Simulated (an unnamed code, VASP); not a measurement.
# TiSe2: VASP beside the unnamed code, part 3 of 3

One calculation is typed for both programs; each brings its own data sets. How far apart do they land? The cell is taken from a series of runs on this material, whose earlier steps may have relaxed, scaled, displaced or heated it; both programs get it as it stands.

VASP 6.6.1 and the unnamed code.

So far: The starting structure; the unnamed code: zone-centre phonons, PBE, pair 1; VASP: zone-centre phonons, PBE, pair 1; Comparison.

### 5. VASP: zone-centre phonons, PBE, pair 2

Level of this step: PBE, no spin polarisation; plane waves and PAW (Ti_sv, Se) (VASP).

Second derivatives magnify differences that forces hide, and they need a tight electronic threshold.

Contents of INCAR:

```
SYSTEM = TiSe2
PREC = Accurate
ENCUT = 500
EDIFF = 1E-08
NELM = 120
ISMEAR = 0
SIGMA = 0.01
LREAL = .FALSE.
ALGO = Normal
GGA = PE
NBANDS = 18
LASPH = .TRUE.
LORBIT = 11
LWAVE = .FALSE.
LCHARG = .FALSE.
ISIF = 2
IBRION = 8
GGA_COMPAT = .FALSE.
EFERMI = MIDGAP
NELMDL = -8
KPAR = 2
```

Contents of POSCAR:

```
TiSe2
1.0
    3.4935676251      0.0000000000      0.0000000000
   -1.7467838126      3.1767942287      0.0000000000
    0.0000000000      0.0000000000     30.4600000000
Ti Se
1 2
Direct
    0.3350521314      0.6701042628      0.3282994091
    0.6658072677      0.3316145354      0.3807691579
    0.6658072677      0.3316145354      0.2758296603
```

Contents of KPOINTS:

```
Automatic mesh
0
Gamma
9 9 1
0 0 0
```

PAW data sets: Ti_sv and Se (PBE family, release 64).

Command:

```bash
$ mpirun -np 2 vasp_std
```

Numbers of over 12 decimals in the logs are rounded to 6 here.

Log:

```text
[... set-up lines as in an earlier step ...]
 entering main loop
       N       E                     dE             d eps       ncg     rms          rms(c)
DAV:   1     0.164257122557E+03    0.16426E+03   -0.10203E+04  1108   0.956E+02
DAV:   2     0.375677584908E+01   -0.16050E+03   -0.15759E+03  1212   0.230E+02
DAV:   3    -0.199039552368E+02   -0.23661E+02   -0.23585E+02  1612   0.821E+01
DAV:   4    -0.210318909212E+02   -0.11279E+01   -0.11252E+01  1252   0.170E+01
[...]
DAV:  30    -0.177857940111E+02   -0.77217E-07    0.71916E-10   700   0.925E-05    0.145E-05
DAV:  31    -0.177857940245E+02   -0.13358E-07    0.12486E-09   564   0.414E-05    0.186E-05
DAV:  32    -0.177857940309E+02   -0.64010E-08    0.12506E-09   534   0.520E-05
   1 F= -.17785794E+02 E0= -.17785794E+02  d E =0.000000E+00
 Linear response reoptimize wavefunctions to high precision
DAV:   1    -0.177857940323E+02   -0.14415E-08    0.13035E-09   632   0.179E-05
DAV:   2    -0.177857940322E+02    0.12369E-09    0.13171E-09   542   0.754E-06
[...]
RMM:  14    -0.775873805997E-01    0.50421E-07   -0.10289E-07  2392   0.136E-04    0.696E-06
RMM:  15    -0.775874185042E-01   -0.37904E-07    0.64616E-08  2278   0.809E-05    0.709E-06
RMM:  16    -0.775874093833E-01    0.91209E-08    0.11416E-08  2313   0.471E-05    0.212E-06
 first order change of Fermi-energy   0.48320E+00
 force on displaced ion       2 direction 2 :   0.000  -2.123   0.367
 Linear response progress:
  Degree of freedom:   6/  6
       N       E                     dE             d eps       ncg     rms          rms(c)
RMM:   1    -0.125369959529E+00   -0.12537E+00    0.13454E-02  2177   0.149E+00
RMM:   2    -0.120406744861E+00    0.49632E-02   -0.45229E-03  1812   0.342E-01    0.118E-01
RMM:   3    -0.120560866605E+00   -0.15412E-03   -0.90104E-04  1753   0.214E-01    0.121E-01
RMM:   4    -0.120444716696E+00    0.11615E-03   -0.40609E-04  1781   0.155E-01    0.512E-02
[...]
RMM:  17    -0.120556492923E+00   -0.30031E-07    0.10144E-07  2149   0.918E-05    0.219E-05
RMM:  18    -0.120556528452E+00   -0.35530E-07    0.46678E-08  2273   0.485E-05    0.159E-05
RMM:  19    -0.120556537076E+00   -0.86231E-08    0.39483E-08  2186   0.336E-05    0.759E-06
 first order change of Fermi-energy  -0.30044E+00
 force on displaced ion       2 direction 3 :  -0.000   0.409  -8.885
 Linear response finished
```

From OUTCAR (step 5):

```text
  Total       -0.6635820     -2.3237577      0.0532202      0.0000000      0.0000000      0.0000000
  in kB       -3.1449737    -11.0131941      0.2522312      0.0000000      0.0000000      0.0000000
  external PRESSURE =      -4.6353122 kB  Pullay stress =       0.0000000 kB

 POSITION                                       TOTAL-FORCE (eV/Angst)
 -----------------------------------------------------------------------------------
     -0.00000      2.12878     10.00000        -0.000000      0.003934      0.000000
      1.74678      1.05347     11.59823         0.000000     -0.001967      0.020541
      1.74678      1.05347      8.40177         0.000000     -0.001967     -0.020541
 -----------------------------------------------------------------------------------
    total drift:                                0.000000     -0.000182     -0.000005

[... 1 part as in an earlier step ...]

[... 1 further part left out ...]
```

### 6. The unnamed code: zone-centre phonons, PBE, pair 2

The same cell, functional and mesh now go to the unnamed code, which takes its cutoff from its data sets.

The cell is taken from a series of runs on this material, whose earlier steps may have relaxed, scaled, displaced or heated it; both programs get it as it stands.

Contents of input.yaml:

```yaml
crystal:
  lattice:
    - [3.4935676251, 0.0, 0.0]
    - [-1.7467838126, 3.1767942287, 0.0]
    - [0.0, 0.0, 30.46]
  atoms:
    - { symbol: Ti, position: [0.3350521314, 0.6701042628, 0.3282994091] }
    - { symbol: Se, position: [0.6658072677, 0.3316145354, 0.3807691579] }
    - { symbol: Se, position: [0.6658072677, 0.3316145354, 0.2758296603] }
  periodic: [true, true, false]
kpoints:
  mp_grid: { grid: [9, 9, 1] }
hamiltonian:
  xc: pbe
  pseudopotentials: { kind: paw, paw: { folder: soft_1 } }
scf:
  occupations: { method: fixed }
output:
  eigenvalues: true
phonons:
  method: dfpt
```

Command:

```bash
$ dft run input.yaml --threads 4 --pin off --max-ram 16384MiB --backend cpu --events-out ev --progress --plain --runs-dir out
```

Log:

```text
[...]
Crystal: 3 atoms, lattice volume = 338.056 Å³
Basis set: ecut = 420 eV, 6527 PW (Γ), exchange–correlation on 60×60×432 points (8 copies of the dense FFT grid, shifted against one another)
Bands: 27, of which v1, the nominal top of the filled ones, is band 22 counted from 1 (21 counted from 0)
Symmetry: 4 space group operations
[...]
k-point 2: bands = [... 18 lower, -7.8263, -6.8466, -6.7946, -6.4017, -5.2776, -3.7087, -3.5508, -3.5203, ... 1 higher]
  k-point 24: bands = [... 18 lower, -8.8363, -7.8574, -7.6879, -6.3478, -5.4967, -3.8609, -3.7843, -3.4043, ... 1 higher]
[...]
ASR residual: 3.378e-5 → 0.000e0 eV/Å²; symmetrization residual: 8.545e-6 eV/Å²
[...]
ASR residual per site (eV/Å²): 1.23e-5 3.38e-5 2.71e-5
  Γ frequencies (cm⁻¹): 0.00 0.00 0.00 36.47 50.50 206.30 218.49 227.46 274.05
[...]
[key lines of the parts left out:]
SCF converged after 13 iterations
Free energy (F): -13440.795983 eV
Fermi energy:    -6.162997 eV
```

Elapsed: 84 s, on 4 threads of Arm Neoverse V1, shared host; peak memory 1.4 GiB.

### 7. Comparison

What differs besides the data sets and the points named for the pairs above, as far as they apply: the data sets hold 44 valence electrons in the unnamed code (on its PAW soft_1 files) and 24 in VASP. Total energies have different zeros and are not compared.

Compared:

```csv
quantity,unnamed code,VASP,difference
optical mode 1 (cm⁻¹),36.5,37.1,-0.6
optical mode 2 (cm⁻¹),50.5,51.1,-1.10 %
optical mode 3 (cm⁻¹),206.3,206.7,-0.19 %
optical mode 4 (cm⁻¹),218.5,219.5,-0.47 %
optical mode 5 (cm⁻¹),227.5,228.2,-0.33 %
optical mode 6 (cm⁻¹),274.1,274.8,-0.26 %
```

Modes are paired by rising frequency, not by their patterns, so a pair may set unlike modes beside each other; they are those without the splitting of longitudinal modes. Where the cell holds vacuum, a pressure given here is an average over it and none of the material.

### 8. The unnamed code: zone-centre phonons, PBE, pair 3

Second derivatives magnify differences that forces hide, and they need a tight electronic threshold.

The cell is taken from a series of runs on this material, whose earlier steps may have relaxed, scaled, displaced or heated it; both programs get it as it stands.

input.yaml, the sections that differ from step 6:

```yaml
crystal:
  lattice:
    - [3.5983746538, 0.0, 0.0]
    - [-1.7991873269, 3.1162838626, 0.0]
    - [0.0, 0.0, 30.46]
  atoms:
    - { symbol: Ti, position: [0.3333333333, 0.6666666667, 0.3282994091] }
    - { symbol: Se, position: [0.6666666667, 0.3333333333, 0.380632292] }
    - { symbol: Se, position: [0.6666666667, 0.3333333333, 0.2759665262] }
  periodic: [true, true, false]
# kpoints, hamiltonian, scf, output, phonons: as in step 6
```

Log:

```text
[...]
Crystal: 3 atoms, lattice volume = 341.565 Å³
Basis set: ecut = 420 eV, 6569 PW (Γ), exchange–correlation on 50×50×432 points (8 copies of the dense FFT grid, shifted against one another)
Bands: 27, of which v1, the nominal top of the filled ones, is band 22 counted from 1 (21 counted from 0)
Symmetry: 12 space group operations
[...]
k-point 2: bands = [... 18 lower, -7.7598, -7.0870, -7.0144, -6.3370, -5.2306, -3.6934, -3.6746, -3.6085, ... 1 higher]
  k-point 24: bands = [... 18 lower, -8.8040, -7.8169, -7.7572, -6.4081, -5.4678, -4.0292, -3.8056, -3.3654, ... 1 higher]
[...]
ASR residual: 9.596e-5 → 0.000e0 eV/Å²; symmetrization residual: 1.145e-5 eV/Å²
[...]
ASR residual per site (eV/Å²): 9.60e-5 2.89e-5 4.50e-5
  Γ frequencies (cm⁻¹): 0.00 0.00 0.00 41.27 41.27 208.26 223.13 223.13 269.11
[...]
[key lines of the parts left out:]
SCF converged after 13 iterations
Free energy (F): -13440.798181 eV
Fermi energy:    -6.195856 eV
```

Run time: 59 s. Hardware: 4 threads of Arm Neoverse V1, shared host; peak memory 1.3 GiB.

### 9. VASP: zone-centre phonons, PBE, pair 3

The same cell, functional and mesh now go to VASP, with its own data sets.

INCAR is that of step 5.

Contents of POSCAR:

```
TiSe2
1.0
    3.5983746538      0.0000000000      0.0000000000
   -1.7991873269      3.1162838626      0.0000000000
    0.0000000000      0.0000000000     30.4600000000
Ti Se
1 2
Direct
    0.3333333333      0.6666666667      0.3282994091
    0.6666666666      0.3333333334      0.3806322920
    0.6666666666      0.3333333334      0.2759665262
```

KPOINTS is that of step 5.

Command:

```bash
$ mpirun -np 2 vasp_std
```

Log:

```text
[... set-up lines as in an earlier step ...]
 entering main loop
       N       E                     dE             d eps       ncg     rms          rms(c)
DAV:   1     0.161049093316E+03    0.16105E+03   -0.10190E+04   528   0.954E+02
DAV:   2     0.417547697197E+01   -0.15687E+03   -0.15339E+03   576   0.228E+02
DAV:   3    -0.200947754118E+02   -0.24270E+02   -0.24194E+02   776   0.822E+01
DAV:   4    -0.210907646142E+02   -0.99599E+00   -0.99278E+00   580   0.165E+01
[...]
DAV:  29    -0.177882486989E+02   -0.13087E-06    0.42539E-10   336   0.119E-04    0.139E-05
DAV:  30    -0.177882487181E+02   -0.19171E-07    0.11185E-09   284   0.875E-05    0.210E-05
DAV:  31    -0.177882487248E+02   -0.66766E-08    0.12901E-09   256   0.691E-05
   1 F= -.17788249E+02 E0= -.17788249E+02  d E =0.000000E+00
 Linear response reoptimize wavefunctions to high precision
DAV:   1    -0.177882487275E+02   -0.27203E-08    0.13326E-09   328   0.209E-05
DAV:   2    -0.177882487275E+02    0.54570E-11    0.13396E-09   264   0.562E-06
[...]
RMM:  13    -0.771356782025E-01    0.10322E-06    0.65121E-08  3898   0.228E-04    0.156E-05
RMM:  14    -0.771356956381E-01   -0.17436E-07    0.58282E-08  3946   0.130E-04    0.118E-05
RMM:  15    -0.771356977473E-01   -0.21092E-08    0.15644E-08  3994   0.759E-05    0.934E-06
 first order change of Fermi-energy   0.56920E-04
 force on displaced ion       2 direction 1 :  -1.954   0.004   0.004
 Linear response progress:
  Degree of freedom:   4/  4
       N       E                     dE             d eps       ncg     rms          rms(c)
RMM:   1    -0.124649121501E+00   -0.12465E+00    0.14904E-02  1024   0.147E+00
RMM:   2    -0.119856082921E+00    0.47930E-02   -0.43148E-03   857   0.331E-01    0.117E-01
RMM:   3    -0.120011211974E+00   -0.15513E-03   -0.91910E-04   828   0.216E-01    0.122E-01
RMM:   4    -0.119886217249E+00    0.12499E-03   -0.39283E-04   842   0.155E-01    0.506E-02
[...]
RMM:  18    -0.119995439042E+00   -0.40265E-07   -0.14594E-08  1026   0.474E-05    0.857E-06
RMM:  19    -0.119995451540E+00   -0.12498E-07    0.14354E-08  1026   0.301E-05    0.366E-06
RMM:  20    -0.119995457946E+00   -0.64065E-08    0.11881E-08   993   0.204E-05    0.217E-06
 first order change of Fermi-energy  -0.33411E+00
 force on displaced ion       2 direction 3 :  -0.000  -0.000  -8.771
 Linear response finished
```

Parts of OUTCAR (step 9):

```text
  Total       -1.8325556     -1.8325556      0.0517760      0.0000000      0.0000000      0.0000000
  in kB       -8.5959612     -8.5959612      0.2428653      0.0000000      0.0000000      0.0000000
  external PRESSURE =      -5.6496857 kB  Pullay stress =       0.0000000 kB

 POSITION                                       TOTAL-FORCE (eV/Angst)
 -----------------------------------------------------------------------------------
     -0.00000      2.07752     10.00000         0.000000      0.000000     -0.000000
      1.79919      1.03876     11.59406        -0.000000      0.000000      0.020006
      1.79919      1.03876      8.40594        -0.000000      0.000000     -0.020006
 -----------------------------------------------------------------------------------
    total drift:                                0.000001     -0.000001     -0.000011

[... 2 further parts left out ...]
```

### 10. Comparison

What differs besides the data sets and the points named for the pairs above, as far as they apply: the data sets hold 44 valence electrons in the unnamed code (on its PAW soft_1 files) and 24 in VASP. Total energies have different zeros and are not compared.

The two programs side by side:

```csv
quantity,unnamed code,VASP,difference
optical mode 1 to 2 (cm⁻¹),41.3,42.1,-0.9
optical mode 3 (cm⁻¹),208.3,208.7,-0.19 %
optical mode 4 to 5 (cm⁻¹),223.1,224.1,-0.45 %
optical mode 6 (cm⁻¹),269.1,269.4,-0.11 %
```

Modes are paired by rising frequency, not by their patterns, so a pair may set unlike modes beside each other; they are those without the splitting of longitudinal modes. Where the cell holds vacuum, a pressure given here is an average over it and none of the material.

### 11. Summary of results

```json
{
 "r.m.s. difference of the optical zone-centre modes, each program's sorted by frequency (zone-centre phonons, PBE, pair 1)": "0.92 cm⁻¹",
 "difference in optical mode 2 (zone-centre phonons, PBE, pair 1)": "-1.5 %",
 "r.m.s. difference of the optical zone-centre modes, each program's sorted by frequency (zone-centre phonons, PBE, pair 2)": "0.70 cm⁻¹",
 "difference in optical mode 2 (zone-centre phonons, PBE, pair 2)": "-1.1 %",
 "r.m.s. difference of the optical zone-centre modes, each program's sorted by frequency (zone-centre phonons, PBE, pair 3)": "0.79 cm⁻¹"
}
```

The r.m.s. difference of the optical zone-centre modes, each program's sorted by frequency is 0.92 cm⁻¹ (zone-centre phonons, PBE, pair 1). The data sets hold unlike numbers of valence electrons (44 in the unnamed code and 24 in VASP), so part of the differences may come from the potentials. Among the rows given in per cent, the largest difference of the zone-centre phonons, PBE, pair 1 pair is in optical mode 2, -1.5 %. Among the rows given in per cent, the largest difference of the zone-centre phonons, PBE, pair 2 pair is in optical mode 2, -1.1 %. Such differences can come from data sets, numerical settings and the points named under the comparisons, not from the functional's error against experiment.

[Lines on the potential files, build, host, timing and source positions are cut from VASP's logs without a mark.]

[Logs are printed without paths, hosts, clocks, repeated set-up lines and the standing remarks that a program may print on its own settings, such as how far it seeks lower states.]

[Hosts, paths, dates, database ids (printed as entryN), source tags and the programs' standing remarks are cut or masked in the printed files.]

[VASP runs that did not converge can be left out without a line of their own.]
